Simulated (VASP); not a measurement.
Level of theory: PBE GGA, VASP's PBE PAW potentials (set 64) (plane waves; VASP).

VASP input:

File KPOINTS:
```
Automatic mesh
0
Gamma
13 13 13
0 0 0
```

INCAR:
```
ALGO = Normal
EDIFF = 1E-09
ENCUT = 420
GGA = PE
ISIF = 2
ISMEAR = 0
LASPH = .True.
LCHARG = .False.
LMAXMIX = 4
LREAL = .False.
LWAVE = .False.
NELM = 100
PREC = Accurate
SIGMA = 0.01
SYSTEM = NaI
```

POSCAR:
```
NaI
1
    0.0000000000     3.1616850000     3.1616850000
    3.1616850000     0.0000000000     3.1616850000
    3.1616850000     3.1616850000     0.0000000000
Na I
1 1
Direct
  0.0000000000   0.0000000000   0.0000000000
  0.5000000000   0.5000000000   0.5000000000
```

POTCAR, in this order: Na_pv I (PBE.64 set). Program: vasp_std.

The run wrote:

**OUTCAR**
```
 ion  position               nearest neighbor table
   1  0.000  0.000  0.000-   2 3.16   2 3.16   2 3.16   2 3.16   2 3.16   2 3.16
   2  0.500  0.500  0.500-   1 3.16   1 3.16   1 3.16   1 3.16   1 3.16   1 3.16
  LATTYP: Found a face centered cubic cell.
 ALAT       =     6.3233700000
 Subroutine PRICEL returns:
 Original cell was already a primitive cell.
 Subroutine GETGRP returns: Found 48 space group operations
The static configuration has the point symmetry O_h .
The dynamic configuration has the point symmetry O_h .
 Subroutine INISYM returns: Found 48 space group operations
 Subroutine IBZKPT returns following result:
 Found     84 irreducible k-points:

 Following reciprocal coordinates:
            Coordinates               Weight
  0.000000  0.000000  0.000000      1.000000
  0.076923  0.000000  0.000000      8.000000
  0.153846  0.000000  0.000000      8.000000
  0.230769  0.000000  0.000000      8.000000
  0.307692  0.000000  0.000000      8.000000
  0.384615  0.000000  0.000000      8.000000
  0.461538  0.000000  0.000000      8.000000
  0.076923  0.076923  0.000000      6.000000
  0.153846  0.076923  0.000000     24.000000
  0.230769  0.076923  0.000000     24.000000
  0.307692  0.076923  0.000000     24.000000
  0.384615  0.076923  0.000000     24.000000
  0.461538  0.076923  0.000000     24.000000
 -0.461538  0.076923  0.000000     24.000000
 -0.384615  0.076923  0.000000     24.000000
 -0.307692  0.076923  0.000000     24.000000
 -0.230769  0.076923  0.000000     24.000000
 -0.153846  0.076923  0.000000     24.000000
 -0.076923  0.076923  0.000000     12.000000
  0.153846  0.153846  0.000000      6.000000
  0.230769  0.153846  0.000000     24.000000
  0.307692  0.153846  0.000000     24.000000
  0.384615  0.153846  0.000000     24.000000
  0.461538  0.153846  0.000000     24.000000
...
```

File OSZICAR:
```
       N       E                     dE             d eps       ncg     rms          rms(c)
DAV:   1     0.722023290221E+02    0.72202E+02   -0.61431E+03  1864   0.983E+02
DAV:   2     0.124994419858E+00   -0.72077E+02   -0.67263E+02  2006   0.218E+02
DAV:   3    -0.526943268113E+01   -0.53944E+01   -0.53646E+01  2257   0.633E+01
DAV:   4    -0.540959305175E+01   -0.14016E+00   -0.14010E+00  2296   0.107E+01
DAV:   5    -0.541306152995E+01   -0.34685E-02   -0.34684E-02  2257   0.167E+00    0.171E+00
DAV:   6    -0.535942984479E+01    0.53632E-01   -0.74554E-02  2136   0.187E+00    0.119E+00
DAV:   7    -0.535176695636E+01    0.76629E-02   -0.66184E-02  2149   0.163E+00    0.587E-01
DAV:   8    -0.535349451569E+01   -0.17276E-02   -0.43523E-03  1977   0.655E-01    0.143E-01
DAV:   9    -0.535346619776E+01    0.28318E-04   -0.12732E-04  2124   0.128E-01    0.356E-02
DAV:  10    -0.535348102123E+01   -0.14823E-04   -0.33969E-05  2112   0.752E-02    0.616E-03
DAV:  11    -0.535348148000E+01   -0.45878E-06   -0.38891E-06  2037   0.241E-02    0.257E-03
DAV:  12    -0.535348169851E+01   -0.21850E-06   -0.49724E-07  2076   0.572E-03    0.107E-03
DAV:  13    -0.535348172139E+01   -0.22882E-07   -0.10839E-08  2199   0.993E-04    0.576E-04
DAV:  14    -0.535348170489E+01    0.16498E-07   -0.11016E-08  1953   0.655E-04    0.253E-04
DAV:  15    -0.535348171595E+01   -0.11062E-07   -0.14344E-09  1477   0.231E-04    0.608E-05
DAV:  16    -0.535348171643E+01   -0.48135E-09   -0.13099E-10  1035   0.114E-04
   1 F= -.53534817E+01 E0= -.53534817E+01  d E =-.123409E-58
```

File OUTCAR:
```
------------------------ aborting loop because EDIFF is reached ----------------------------------------
  FORCE on cell =-STRESS in cart. coord.  units (eV):
  Direction    XX          YY          ZZ          XY          YZ          ZX
  --------------------------------------------------------------------------------------
  Total        0.6896710      0.6896710      0.6896710      0.0000000      0.0000000      0.0000000
  in kB       17.4810192     17.4810192     17.4810192      0.0000000      0.0000000      0.0000000
  external PRESSURE =      17.4810192 kB  Pullay stress =       0.0000000 kB
  volume of cell :       63.21
      direct lattice vectors                 reciprocal lattice vectors
     0.000000000  3.161685000  3.161685000    -0.158143522  0.158143522  0.158143522
     3.161685000  0.000000000  3.161685000     0.158143522 -0.158143522  0.158143522
     3.161685000  3.161685000  0.000000000     0.158143522  0.158143522 -0.158143522
  FREE ENERGIE OF THE ION-ELECTRON SYSTEM (eV)
  ---------------------------------------------------
  free  energy   TOTEN  =        -5.3534817164 eV

  energy  without entropy=       -5.3534817164  energy(sigma->0) =       -5.35348172
```
(Selected blocks of OUTCAR.)

The structure is a computed database's rock-salt NaI entry with its cell rescaled, so the lattice constant is not the entry's own; how it stands against other phases isn't given here. The cell was not relaxed at this level and is compressed, as the positive external pressure shows. The run is one of a series of settings (EDIFF = 1E-09, ENCUT = 420, KPOINTS 13×13×13 Γ-centred mesh against the base run), some of them coarse on purpose.
